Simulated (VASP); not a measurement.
Calculation: PBEsol GGA, VASP's PBE PAW potentials (set 64) (plane waves; VASP).

VASP ran on this input.

POSCAR:
```
VN(100) slab
1
    2.8820504701    -0.0000000000    -0.0000000000
   -0.0000000000     2.8820504701     0.0000000000
    0.0000000000     0.0000000000    26.9950228868
V N
6 6
Direct
  0.0000000000   0.5000000000   0.3112690000
  0.5000000000   0.0000000000   0.3867610000
  0.0000000000   0.5000000000   0.4622540000
  0.5000000000   0.0000000000   0.5377460000
  0.0000000000   0.5000000000   0.6132390000
  0.5000000000   0.0000000000   0.6887310000
  0.0000000000   0.5000000000   0.3867610000
  0.5000000000   0.0000000000   0.3112690000
  0.0000000000   0.5000000000   0.5377460000
  0.5000000000   0.0000000000   0.4622540000
  0.0000000000   0.5000000000   0.6887310000
  0.5000000000   0.0000000000   0.6132390000
```

### INCAR
```
! general
SYSTEM   =  VN(100) slab
PREC     =  Normal
ENCUT    =  450
LREAL    =  .FALSE.
LASPH    =  .TRUE.

! electronic loop
EDIFF    =  1E-5
NELM     =  100
NELMIN   =  4
ALGO     =  Normal
LMAXMIX  =  4

! smearing
ISMEAR   =  1
SIGMA    =  0.1

! functional
GGA      =  PS

! ions
IBRION   =  2
NSW      =  50
ISIF     =  2
EDIFFG   =  -0.03

! output
LWAVE    =  .TRUE.
LCHARG   =  .FALSE.

! other
LDIPOL   =  .TRUE.
IDIPOL   =  3
DIPOL    =  0.5 0.5 0.5
```

**KPOINTS**
```
Regular mesh
0
gamma
 10 10 1
0 0 0
```

POTCAR, in this order: V_sv N (PBE.64 set). Program: vasp_std.

What VASP printed:

**OSZICAR**
```
...
DAV:   2    -0.122504110279E+03   -0.15408E-01   -0.12233E-01  3416   0.208E+00    0.120E+00
DAV:   3    -0.122492954931E+03    0.11155E-01   -0.35722E-02  3544   0.119E+00    0.481E-01
DAV:   4    -0.122493579884E+03   -0.62495E-03   -0.20525E-03  3360   0.275E-01    0.484E-01
DAV:   5    -0.122494842001E+03   -0.12621E-02   -0.13438E-02  3584   0.747E-01    0.593E-01
DAV:   6    -0.122492291657E+03    0.25503E-02   -0.16001E-02  3536   0.815E-01    0.533E-02
DAV:   7    -0.122492341017E+03   -0.49360E-04   -0.53922E-04  3288   0.123E-01    0.316E-02
DAV:   8    -0.122492336096E+03    0.49210E-05   -0.58578E-05  2792   0.405E-02
   8 F= -.12249234E+03 E0= -.12249223E+03  d E =-.318287E-02
       N       E                     dE             d eps       ncg     rms          rms(c)
DAV:   1    -0.122492333193E+03    0.78236E-05   -0.28430E-03  2816   0.316E-01    0.178E-02
DAV:   2    -0.122492363466E+03   -0.30272E-04   -0.25114E-04  3288   0.988E-02    0.536E-02
DAV:   3    -0.122492340938E+03    0.22527E-04   -0.13277E-04  2592   0.754E-02    0.136E-02
DAV:   4    -0.122492342405E+03   -0.14671E-05   -0.14112E-05  1984   0.241E-02
   9 F= -.12249234E+03 E0= -.12249223E+03  d E =-.318918E-02
       N       E                     dE             d eps       ncg     rms          rms(c)
DAV:   1    -0.122479796069E+03    0.12545E-01   -0.26734E+00  3184   0.160E+01    0.323E-01
DAV:   2    -0.122495340265E+03   -0.15544E-01   -0.16709E-01  2744   0.232E+00    0.365E-01
DAV:   3    -0.122495676879E+03   -0.33661E-03   -0.15079E-02  3576   0.937E-01    0.355E-01
DAV:   4    -0.122494852649E+03    0.82423E-03   -0.88858E-03  3512   0.592E-01    0.188E-01
DAV:   5    -0.122496126721E+03   -0.12741E-02   -0.97974E-03  3608   0.608E-01    0.348E-01
DAV:   6    -0.122494801614E+03    0.13251E-02   -0.67100E-03  3600   0.470E-01    0.919E-02
DAV:   7    -0.122494768531E+03    0.33083E-04   -0.52170E-04  3328   0.130E-01    0.230E-02
DAV:   8    -0.122494773206E+03   -0.46753E-05   -0.30129E-05  2464   0.366E-02
  10 F= -.12249477E+03 E0= -.12249461E+03  d E =-.243080E-02
       N       E                     dE             d eps       ncg     rms          rms(c)
DAV:   1    -0.122493125830E+03    0.16427E-02   -0.33718E-01  3184   0.567E+00    0.124E-01
DAV:   2    -0.122495142424E+03   -0.20166E-02   -0.21566E-02  2760   0.848E-01    0.157E-01
DAV:   3    -0.122495160795E+03   -0.18371E-04   -0.26964E-03  3584   0.401E-01    0.137E-01
DAV:   4    -0.122495032389E+03    0.12841E-03   -0.13861E-03  3464   0.234E-01    0.717E-02
DAV:   5    -0.122495139853E+03   -0.10746E-03   -0.10328E-03  3632   0.193E-01    0.107E-01
DAV:   6    -0.122495030790E+03    0.10906E-03   -0.64605E-04  3464   0.146E-01    0.339E-02
DAV:   7    -0.122495026761E+03    0.40286E-05   -0.60549E-05  2528   0.493E-02
  11 F= -.12249503E+03 E0= -.12249484E+03  d E =-.268436E-02
       N       E                     dE             d eps       ncg     rms          rms(c)
DAV:   1    -0.122490111623E+03    0.49192E-02   -0.17583E+00  2952   0.112E+01    0.254E-01
DAV:   2    -0.122501334944E+03   -0.11223E-01   -0.10367E-01  3312   0.198E+00    0.750E-01
DAV:   3    -0.122497376598E+03    0.39583E-02   -0.33646E-02  3536   0.123E+00    0.219E-01
DAV:   4    -0.122497215563E+03    0.16104E-03   -0.37268E-03  3512   0.359E-01    0.191E-01
DAV:   5    -0.122497417165E+03   -0.20160E-03   -0.37281E-03  3536   0.368E-01    0.266E-01
DAV:   6    -0.122497033206E+03    0.38396E-03   -0.28981E-03  3576   0.374E-01    0.807E-02
DAV:   7    -0.122496990643E+03    0.42564E-04   -0.38322E-04  3272   0.118E-01    0.165E-02
DAV:   8    -0.122496991892E+03   -0.12496E-05   -0.45466E-05  2632   0.429E-02
  12 F= -.12249699E+03 E0= -.12249686E+03  d E =-.196513E-02
       N       E                     dE             d eps       ncg     rms          rms(c)
DAV:   1    -0.122492698624E+03    0.42920E-02   -0.13137E+00  2944   0.965E+00    0.220E-01
DAV:   2    -0.122501115619E+03   -0.84170E-02   -0.77651E-02  3312   0.171E+00    0.649E-01
DAV:   3    -0.122498147065E+03    0.29686E-02   -0.25598E-02  3536   0.108E+00    0.190E-01
DAV:   4    -0.122498020623E+03    0.12644E-03   -0.29169E-03  3512   0.312E-01    0.164E-01
DAV:   5    -0.122498168665E+03   -0.14804E-03   -0.27796E-03  3536   0.316E-01    0.228E-01
DAV:   6    -0.122497884936E+03    0.28373E-03   -0.21092E-03  3576   0.318E-01    0.689E-02
DAV:   7    -0.122497854657E+03    0.30279E-04   -0.27443E-04  3224   0.100E-01    0.148E-02
DAV:   8    -0.122497855520E+03   -0.86377E-06   -0.33063E-05  2464   0.366E-02
  13 F= -.12249786E+03 E0= -.12249778E+03  d E =-.282876E-02
       N       E                     dE             d eps       ncg     rms          rms(c)
DAV:   1    -0.122476603451E+03    0.21251E-01   -0.52489E+00  2936   0.193E+01    0.438E-01
DAV:   2    -0.122509656419E+03   -0.33053E-01   -0.30595E-01  3296   0.340E+00    0.126E+00
DAV:   3    -0.122498546558E+03    0.11110E-01   -0.98247E-02  3552   0.200E+00    0.391E-01
DAV:   4    -0.122497954808E+03    0.59175E-03   -0.12478E-02  3576   0.641E-01    0.330E-01
DAV:   5    -0.122498398293E+03   -0.44348E-03   -0.10549E-02  3536   0.606E-01    0.439E-01
DAV:   6    -0.122497437524E+03    0.96077E-03   -0.82530E-03  3576   0.630E-01    0.144E-01
DAV:   7    -0.122497303112E+03    0.13441E-03   -0.12083E-03  3360   0.212E-01    0.298E-02
DAV:   8    -0.122497306472E+03   -0.33606E-05   -0.16778E-04  3360   0.780E-02    0.180E-02
DAV:   9    -0.122497304477E+03    0.19957E-05   -0.23265E-05  2232   0.245E-02
  14 F= -.12249730E+03 E0= -.12249736E+03  d E =-.227772E-02
       N       E                     dE             d eps       ncg     rms          rms(c)
DAV:   1    -0.122487893801E+03    0.94127E-02   -0.25911E+00  2944   0.135E+01    0.305E-01
DAV:   2    -0.122504052125E+03   -0.16158E-01   -0.14679E-01  3264   0.237E+00    0.884E-01
DAV:   3    -0.122498524012E+03    0.55281E-02   -0.48071E-02  3536   0.147E+00    0.248E-01
DAV:   4    -0.122498318227E+03    0.20578E-03   -0.53332E-03  3424   0.421E-01    0.219E-01
DAV:   5    -0.122498776501E+03   -0.45827E-03   -0.64425E-03  3592   0.479E-01    0.341E-01
DAV:   6    -0.122498049517E+03    0.72698E-03   -0.43173E-03  3600   0.439E-01    0.830E-02
DAV:   7    -0.122498008827E+03    0.40690E-04   -0.44407E-04  3296   0.120E-01    0.265E-02
DAV:   8    -0.122498009479E+03   -0.65193E-06   -0.55226E-05  2736   0.457E-02
  15 F= -.12249801E+03 E0= -.12249798E+03  d E =-.298272E-02
       N       E                     dE             d eps       ncg     rms          rms(c)
DAV:   1    -0.122492903368E+03    0.51055E-02   -0.12361E+00  2968   0.990E+00    0.229E-01
DAV:   2    -0.122498919375E+03   -0.60160E-02   -0.63374E-02  2800   0.147E+00    0.294E-01
DAV:   3    -0.122499161316E+03   -0.24194E-03   -0.91787E-03  3600   0.677E-01    0.263E-01
DAV:   4    -0.122498617654E+03    0.54366E-03   -0.58591E-03  3624   0.447E-01    0.166E-01
DAV:   5    -0.122499002947E+03   -0.38529E-03   -0.40849E-03  3648   0.367E-01    0.250E-01
DAV:   6    -0.122498559577E+03    0.44337E-03   -0.43316E-03  3568   0.439E-01    0.111E-01
DAV:   7    -0.122498481980E+03    0.77597E-04   -0.51213E-04  3352   0.140E-01    0.236E-02
DAV:   8    -0.122498478491E+03    0.34890E-05   -0.53866E-05  2840   0.403E-02
  16 F= -.12249848E+03 E0= -.12249845E+03  d E =-.469012E-03
       N       E                     dE             d eps       ncg     rms          rms(c)
DAV:   1    -0.122498400167E+03    0.81813E-04   -0.15923E-02  2984   0.113E+00    0.254E-02
DAV:   2    -0.122498473371E+03   -0.73204E-04   -0.78910E-04  2784   0.161E-01    0.268E-02
DAV:   3    -0.122498474681E+03   -0.13097E-05   -0.61807E-05  2672   0.577E-02    0.265E-02
DAV:   4    -0.122498471235E+03    0.34453E-05   -0.42875E-05  2296   0.431E-02
  17 F= -.12249847E+03 E0= -.12249844E+03  d E =-.461756E-03
```

OUTCAR:
```
------------------------ aborting loop because EDIFF is reached ----------------------------------------
  FORCE on cell =-STRESS in cart. coord.  units (eV):
  Direction    XX          YY          ZZ          XY          YZ          ZX
  --------------------------------------------------------------------------------------
  Total      -10.3026452    -10.3026452     -1.4009360      0.0000000      0.0000000      0.0000000
  in kB      -73.6160418    -73.6160418    -10.0101832      0.0000000      0.0000000      0.0000000
  external PRESSURE =     -52.4140889 kB  Pullay stress =       0.0000000 kB
  volume of cell :      224.23
      direct lattice vectors                 reciprocal lattice vectors
     2.882050470  0.000000000  0.000000000     0.346975187  0.000000000  0.000000000
     0.000000000  2.882050470  0.000000000     0.000000000  0.346975187  0.000000000
     0.000000000  0.000000000 26.995022887     0.000000000  0.000000000  0.037043866
 POSITION                                       TOTAL-FORCE (eV/Angst)
 -----------------------------------------------------------------------------------
      0.00000      1.44103      8.51409         0.000000     -0.000000      0.017053
      1.44103      0.00000     10.33503        -0.000000      0.000000     -0.015367
      0.00000      1.44103     12.56247         0.000000      0.000000      0.028984
      1.44103      0.00000     14.43255         0.000000     -0.000000     -0.028984
      0.00000      1.44103     16.65999         0.000000     -0.000000      0.015367
      1.44103      0.00000     18.48093         0.000000     -0.000000     -0.017053
      0.00000      1.44103     10.43260         0.000000     -0.000000     -0.025568
      1.44103      0.00000      8.23882         0.000000     -0.000000      0.010247
      0.00000      1.44103     14.56957         0.000000     -0.000000      0.004179
      1.44103      0.00000     12.42545         0.000000      0.000000     -0.004179
      0.00000      1.44103     18.75621         0.000000      0.000000     -0.010247
      1.44103      0.00000     16.56242        -0.000000     -0.000000      0.025568
 -----------------------------------------------------------------------------------
    total drift:                                0.000000      0.000000      0.000000
  FREE ENERGIE OF THE ION-ELECTRON SYSTEM (eV)
  ---------------------------------------------------
  free  energy   TOTEN  =      -122.4984712352 eV

  energy  without entropy=     -122.4983856304  energy(sigma->0) =     -122.49844270

 reached required accuracy - stopping structural energy minimisation
```
(Selected blocks of OUTCAR.)

**CONTCAR**
```
VN(100) slab
   1.00000000000000
     2.8820504700999998    0.0000000000000000    0.0000000000000000
     0.0000000000000000    2.8820504700999998    0.0000000000000000
     0.0000000000000000    0.0000000000000000   26.9950228868000011
  V               N
     6     6
Direct
     0.0000000000000000    0.5000000000000000    0.3153949102400241
     0.5000000000000000    0.0000000000000000    0.3828495347518320
     0.0000000000000000    0.5000000000000000    0.4653624052447026
     0.5000000000000000    0.0000000000000000    0.5346375947552974
     0.0000000000000000    0.5000000000000000    0.6171504652481681
     0.5000000000000000    0.0000000000000000    0.6846050897599758
     0.0000000000000000    0.5000000000000000    0.3864637880483941
     0.5000000000000000    0.0000000000000000    0.3051976359893973
     0.0000000000000000    0.5000000000000000    0.5397133186406887
     0.5000000000000000    0.0000000000000000    0.4602866813593113
     0.0000000000000000    0.5000000000000000    0.6948023640106027
     0.5000000000000000    0.0000000000000000    0.6135362119516058
```

### OUTCAR
```
 val. band max:        3.3602462019   @ k =   0.3000   0.0000   0.0000

 cond. band min:       3.4125264674   @ k =   0.2000   0.0000   0.0000


 Fermi energy:         3.3668552092

 k-point     1 :       0.0000    0.0000    0.0000
  band No.  band energies     occupation
      1     -61.7724      2.00000
      2     -61.6803      2.00000
      3     -61.6184      2.00000
      4     -61.6177      2.00000
      5     -61.4996      2.00000
      6     -61.4992      2.00000
      7     -35.8831      2.00000
      8     -35.7000      2.00000
      9     -35.6958      2.00000
     10     -35.6958      2.00000
     11     -35.6651      2.00000
     12     -35.5641      2.00000
     13     -35.5627      2.00000
     14     -35.5627      2.00000
     15     -35.5413      2.00000
     16     -35.5413      2.00000
     17     -35.5262      2.00000
     18     -35.5262      2.00000
     19     -35.3719      2.00000
     20     -35.3719      2.00000
     21     -35.3709      2.00000
     22     -35.3709      2.00000
     23     -35.3386      2.00000
     24     -35.3225      2.00000
     25     -14.4966      2.00000
     26     -14.0105      2.00000
     27     -13.3076      2.00000
     28     -12.9632      2.00000
     29     -12.4258      2.00000
     30     -12.4154      2.00000
     31      -3.8998      2.00000
     32      -3.6409      2.00000
     33      -2.3656      2.00000
     34      -1.6787      2.00000
     35      -1.1666      2.00000
     36      -0.5579      2.00000
     37      -0.5497      2.00000
     38      -0.5497      2.00000
     39      -0.3782      2.00000
     40      -0.3782      2.00000
     41      -0.2300      2.00000
     42      -0.1973      2.00000
     43       0.0405      2.00000
     44       0.0610      2.00000
     45       0.0610      2.00000
     46       0.4526      2.00000
     47       0.4526      2.00000
     48       1.0207      2.00000
     49       1.0207      2.00000
     50       1.0764      2.00000
     51       1.0764      2.00000
...
```

Only the atoms were relaxed; the cell was held fixed (ISIF = 2), so the stress left at the end isn't relaxed away. It is taken over the whole cell, vacuum included, and carries some Pulay error at this cut-off. The slab is a metal: the printed band edges are only the levels next to the Fermi energy on this mesh, not a gap.

The cell is a thin slab with vacuum, built from VN (rock salt, which distorts at low temperature): (100) face. The run is not spin-polarised, so no magnetic state was tried.
